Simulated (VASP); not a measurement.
# Lattice vibrations of MgI2, part 2 of 5

How does the lattice of MgI2 vibrate? The start is a cell from a database of measured crystal structures.

VASP 6.6.1; LDA; plane waves and PAW (I, Mg).

So far. Step 2 (Relax the host): The run ended after 6 ionic steps, 0.050 eV below its first step, once forces and stress met EDIFFG = -0.02. Step 3 (Relax the host again, on a new basis): The start already met the threshold, so nothing moved. The relaxed cell has a = 4.078, c = 6.691 Å (conventional setting).

The database entry behind the starting cell has ideal inner coordinates that were not refined, so it need not match the best structure at ambient conditions.

## (4) Tight relaxation

Force constants are second derivatives, so residual forces and stress must first be far smaller than in an ordinary relaxation. Mesh differs from the relaxation before, which can move the cell too.

INCAR reads:

```
SYSTEM = MgI2
PREC = Accurate
ENCUT = 350
EDIFF = 1E-08
NELM = 120
ISMEAR = 0
SIGMA = 0.05
LREAL = .FALSE.
ALGO = Fast
GGA = CA
NBANDS = 14
LORBIT = 11
LWAVE = .FALSE.
LCHARG = .FALSE.
KPAR = 4
LASPH = .TRUE.
IBRION = 1
NSW = 30
ISIF = 3
EDIFFG = -0.002
POTIM = 0.4
```

POSCAR reads:

```
MgI2
1.0
    4.0784585317      0.0000000000      0.0000000000
   -2.0392292658      3.5320486968      0.0000000000
    0.0000000000      0.0000000000      6.6910831227
I Mg
2 1
Direct
    0.6666666667      0.3333333333      0.7528421568
    0.3333333333      0.6666666667      0.2471578432
    0.0000000000      0.0000000000      0.0000000000
```

KPOINTS reads:

```
Automatic mesh
0
Gamma
8 8 4
0 0 0
```

PAW data sets: I and Mg (LDA family, release 64).

On the command line:

```console
$ mpirun -np 4 vasp_std
```

Output:

```text
[... set-up lines as in an earlier step ...]
 entering main loop
       N       E                     dE             d eps       ncg     rms          rms(c)
DAV:   1     0.609132993333E+02    0.60913E+02   -0.47243E+03   980   0.654E+02
DAV:   2    -0.449573836712E+01   -0.65409E+02   -0.59359E+02  1388   0.122E+02
DAV:   3    -0.916551030251E+01   -0.46698E+01   -0.46525E+01  1286   0.377E+01
DAV:   4    -0.925380900086E+01   -0.88299E-01   -0.88293E-01  1368   0.638E+00
DAV:   5    -0.925434927495E+01   -0.54027E-03   -0.54027E-03  1316   0.449E-01    0.445E+00
RMM:   6    -0.913107562124E+01    0.12327E+00   -0.98106E-02   980   0.137E+00    0.287E+00
RMM:   7    -0.910041698603E+01    0.30659E-01   -0.12821E-01   980   0.160E+00    0.563E-01
RMM:   8    -0.909657330698E+01    0.38437E-02   -0.11895E-02   980   0.620E-01    0.112E-01
RMM:   9    -0.909660123206E+01   -0.27925E-04   -0.90081E-04   991   0.224E-01    0.504E-02
RMM:  10    -0.909661915406E+01   -0.17922E-04   -0.19721E-04  1039   0.964E-02    0.384E-02
RMM:  11    -0.909662126534E+01   -0.21113E-05   -0.22194E-05   991   0.339E-02    0.261E-02
RMM:  12    -0.909661974697E+01    0.15184E-05   -0.80600E-06   980   0.182E-02    0.398E-03
RMM:  13    -0.909661990332E+01   -0.15635E-06   -0.16699E-06  1010   0.923E-03    0.507E-03
RMM:  14    -0.909661997718E+01   -0.73857E-07   -0.42636E-07   979   0.438E-03    0.670E-03
RMM:  15    -0.909661992901E+01    0.48172E-07   -0.99145E-08   954   0.227E-03    0.363E-03
RMM:  16    -0.909662001429E+01   -0.85285E-07   -0.56108E-07   980   0.335E-03    0.673E-03
RMM:  17    -0.909661999404E+01    0.20248E-07   -0.36415E-08   893   0.132E-03    0.656E-03
RMM:  18    -0.909662000856E+01   -0.14517E-07   -0.10384E-08   701   0.648E-04    0.712E-03
RMM:  19    -0.909661990647E+01    0.10209E-06   -0.95162E-08   971   0.134E-03    0.239E-03
RMM:  20    -0.909661989768E+01    0.87946E-08   -0.31177E-08   873   0.789E-04
   1 F= -.90966199E+01 E0= -.90966199E+01  d E =-.909662E+01
 BRION: g(F)=  0.224E-05 g(S)=  0.168E-03
 bond charge predicted
       N       E                     dE             d eps       ncg     rms          rms(c)
DAV:   1    -0.909712867300E+01   -0.50877E-03   -0.65403E-03  1250   0.375E-01    0.997E-02
RMM:   2    -0.909680851070E+01    0.32016E-03   -0.45553E-04   980   0.111E-01    0.431E-02
RMM:   3    -0.909673690345E+01    0.71607E-04   -0.25549E-04   980   0.756E-02    0.221E-02
RMM:   4    -0.909673682809E+01    0.75360E-07   -0.15328E-05   980   0.283E-02    0.246E-02
RMM:   5    -0.909673615528E+01    0.67281E-06   -0.25497E-06   983   0.123E-02    0.128E-02
RMM:   6    -0.909673518111E+01    0.97417E-06   -0.25173E-06   980   0.924E-03    0.135E-02
RMM:   7    -0.909673500906E+01    0.17205E-06   -0.74539E-07  1034   0.514E-03    0.828E-03
RMM:   8    -0.909673503048E+01   -0.21415E-07   -0.12205E-07   996   0.233E-03    0.821E-03
RMM:   9    -0.909673490156E+01    0.12891E-06   -0.18443E-07   976   0.189E-03    0.184E-03
RMM:  10    -0.909673489168E+01    0.98879E-08   -0.49377E-08   885   0.105E-03
   2 F= -.90967349E+01 E0= -.90967349E+01  d E =-.114994E-03
[...]
3 F= -.90967675E+01 E0= -.90967675E+01  d E =-.325585E-04
[...]
4 F= -.90967982E+01 E0= -.90967982E+01  d E =-.307897E-04
[...]
5 F= -.90967992E+01 E0= -.90967992E+01  d E =-.100132E-05
[...]
6 F= -.90967858E+01 E0= -.90967858E+01  d E =0.134746E-04
[...]
7 F= -.90968105E+01 E0= -.90968105E+01  d E =-.247490E-04
[...]
8 F= -.90968142E+01 E0= -.90968142E+01  d E =-.369038E-05
 BRION: g(F)=  0.120E-05 g(S)=  0.137E-06
 BRIONS problems: POTIM should be increased
 retain N=  1 mean eig=14.79
 eig:  14.794
 bond charge predicted
       N       E                     dE             d eps       ncg     rms          rms(c)
DAV:   1    -0.909683882701E+01   -0.24622E-04   -0.28441E-03   998   0.273E-01    0.273E-02
RMM:   2    -0.909682719554E+01    0.11631E-04   -0.11381E-04   980   0.661E-02    0.126E-02
RMM:   3    -0.909682144151E+01    0.57540E-05   -0.22016E-05   980   0.299E-02    0.630E-03
RMM:   4    -0.909682074289E+01    0.69861E-06   -0.37616E-06   980   0.127E-02    0.551E-03
RMM:   5    -0.909682064877E+01    0.94119E-07   -0.78510E-07   984   0.603E-03    0.833E-04
RMM:   6    -0.909682064890E+01   -0.12824E-09   -0.28851E-07   990   0.347E-03    0.893E-04
RMM:   7    -0.909682065216E+01   -0.32585E-08   -0.50591E-08   928   0.166E-03
   9 F= -.90968207E+01 E0= -.90968207E+01  d E =-.644625E-05
 BRION: g(F)=  0.154E-06 g(S)=  0.493E-07
 BRIONS problems: POTIM should be increased
 retain N=  1 mean eig=25.71
 eig:  25.714
 reached required accuracy - stopping structural energy minimisation
```

The job ended after 54 s (4 MPI ranks of AMD EPYC 7R43, shared host; peak memory 0.59 GiB).

From OUTCAR (step 4):

```text
The static configuration has the point symmetry D_3d.

 Found     35 irreducible k-points:

   k-points           NKPTS =     35   k-points in BZ     NKDIM =     35   number of bands    NBANDS=     14

   NELECT =      16.0000    total number of electrons

 E-fermi :   3.1179

 k-point     1 :       0.0000    0.0000    0.0000
  band No.  band energies     occupation
    ...
      4       2.3223      2.00000
      5       2.3223      2.00000
      6       2.7611      2.00000
      7       2.7611      2.00000
      8       2.8590      2.00000
      9       6.4721      0.00000
     10       7.4402      0.00000
     11       9.4915      0.00000
     12       9.4915      0.00000
     13      10.1651      0.00000
    ...

 k-point     2 :       0.1250    0.0000    0.0000
  band No.  band energies     occupation
    ...
      4       1.6244      2.00000
      5       2.1035      2.00000
      6       2.1309      2.00000
      7       2.7346      2.00000
      8       2.7901      2.00000
      9       7.1613      0.00000
     10       8.0287      0.00000
     11       8.8709      0.00000
     12       9.7400      0.00000
     13      10.1930      0.00000
    ...

  Total       -0.0013677     -0.0013677     -0.0002972     -0.0000000      0.0000000     -0.0000000
  in kB       -0.0228501     -0.0228501     -0.0049657     -0.0000000      0.0000000     -0.0000000
  external PRESSURE =      -0.0168886 kB  Pullay stress =       0.0000000 kB

  energy-cutoff  :      350.00
  volume of cell :       95.90
      direct lattice vectors                 reciprocal lattice vectors
     4.070762408 -0.000000000  0.000000000     0.245654229  0.141828535  0.000000000
    -2.035381204  3.525383658 -0.000000000     0.000000000  0.283657070 -0.000000000
    -0.000000000  0.000000000  6.682365638    -0.000000000  0.000000000  0.149647603

 POSITION                                       TOTAL-FORCE (eV/Angst)
 -----------------------------------------------------------------------------------
      2.03538      1.17513      5.02599         0.000000     -0.000000     -0.001412
     -0.00000      2.35026      1.65638        -0.000000      0.000000      0.001412
      0.00000     -0.00000     -0.00000         0.000000     -0.000000      0.000000
 -----------------------------------------------------------------------------------
    total drift:                                0.000000     -0.000000      0.000000

  FREE ENERGIE OF THE ION-ELECTRON SYSTEM (eV)
  ---------------------------------------------------
  free  energy   TOTEN  =        -9.0968206522 eV

  energy  without entropy=       -9.0968206522  energy(sigma->0) =       -9.09682065

 total charge
# of ion       s       p       d       tot
------------------------------------------
    1        1.511   2.825   0.015   4.352
    2        1.511   2.825   0.015   4.352
    3        0.150   0.127   0.032   0.309
--------------------------------------------------
tot          3.173   5.778   0.063   9.013

[... 6 parts as in an earlier step ...]

[... 6 further parts left out ...]
```

CONTCAR:

```
MgI2
   1.00000000000000
     4.0707624081844687   -0.0000000000001098    0.0000000000000001
    -2.0353812040424266    3.5253836583245839   -0.0000000000000002
    -0.0000000000000001    0.0000000000000002    6.6823656383053889
  I               Mg
     2     1
Direct
     0.6666666667000030    0.3333333332999970    0.7521270623563061
     0.3333333332999970    0.6666666667000030    0.2478729376436937
     0.0000000000000000   -0.0000000000000000   -0.0000000000000000
```

Relaxation path:

```
step  energy less that of the first step (eV)  largest force (eV/Å)  pressure (GPa)  volume (Å³)
   1                                   0.0000                0.0054           -0.10        96.39
   2                                  -0.0001                0.0142           -0.02        96.16
   3                                  -0.0001                0.0121           -0.01        96.10
   4                                  -0.0002                0.0065           -0.01        96.03
   5                                  -0.0002                0.0066           -0.01        96.03
   6                                  -0.0002                0.0064           -0.01        96.08
   7                                  -0.0002                0.0053            0.00        95.99
   8                                  -0.0002                0.0039            0.00        95.95
   9                                  -0.0002                0.0014            0.00        95.90
```

| conventional cell, symmetrised | before | after | change |
| --- | --- | --- | --- |
| a (Å) | 4.078 | 4.071 | -0.2 % |
| b (Å) | 4.078 | 4.071 | -0.2 % |
| c (Å) | 6.691 | 6.682 | -0.1 % |
| volume (Å³/atom) | 32.13 | 31.97 | -0.5 % |

The relaxed structure:

```xyz
3
Lattice="4.0708 0.0000 0.0000 -2.0354 3.5254 0.0000 0.0000 0.0000 6.6824" Properties=species:S:1:pos:R:3 pbc="T T T"
I     2.0354    1.1751    5.0260
I     0.0000    2.3503    1.6564
Mg    0.0000    0.0000    0.0000
```

This step gave:

| Property | Result |
| --- | --- |
| electronic cycles | 77 |
| free energy (TOTEN) | -9.097 eV |
| Fermi energy | 3.118 eV |
| pressure | -0.001689 GPa |
| gap on the k-mesh | 3.328 eV |
| least direct gap on the k-mesh | 3.613 eV |

The run ended after 9 ionic steps, 0.000 eV below its first step, once forces and stress met EDIFFG = -0.002.

(Continued in part 3 of 5.)

[Lines on the potential files, build, host, timing and source positions are cut from VASP's logs without a mark.]

[Logs are printed without paths, hosts, clocks, repeated set-up lines and the standing remarks that a program may print on its own settings, such as how far it seeks lower states.]

[Hosts, paths, dates, database ids (printed as entryN), source tags and the programs' standing remarks are cut or masked in the printed files.]

[Runs that stopped without an error message from VASP are left out.]
